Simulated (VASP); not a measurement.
Level of theory: LDA (Ceperley-Alder, Perdew-Zunger), VASP's LDA PAW potentials (set 64) (plane waves; VASP 6.6.1).

The input files of a VASP run:

File KPOINTS:
```
Automatic
0
G
  8 8 8
```

### POSCAR
```
HgSe
2.9910560
  0.0000000000   1.0000000000   1.0000000000
  1.0000000000   0.0000000000   1.0000000000
  1.0000000000   1.0000000000   0.0000000000
Hg Se
1 1
Cart
  0.0000000000   0.0000000000   0.0000000000
  0.5000000000   0.5000000000   0.5000000000
```

### INCAR
```
SYSTEM = HgSe
PREC = Accurate; ENCUT = 300; LREAL = .FALSE.
LASPH = .TRUE.
EDIFF = 1E-6; NELM = 100; ALGO = Normal
LMAXMIX = 6
ISMEAR = -1; SIGMA = 0.02
ISIF = 2
LWAVE = .FALSE.; LCHARG = .FALSE.
```

POTCAR, in this order: Hg Se (LDA.64 set). Program: vasp_std.

### Question
What will the output report for the number of irreducible k-points (NKPTS), largest plane-wave count, number of space-group operations, FFT grid (NGX, NGY, NGZ)?

### Answer

number of irreducible k-points (NKPTS): 29
largest plane-wave count: 648
number of space-group operations: 24
FFT grid (NGX, NGY, NGZ): 24 × 24 × 24

The structure is a typed HgSe crystal (F-43m). The cell was not relaxed at this level. The run is one of a series of settings (GGA removed, POTCAR Hg Se (LDA.64 set) against the base run), some of them coarse on purpose.
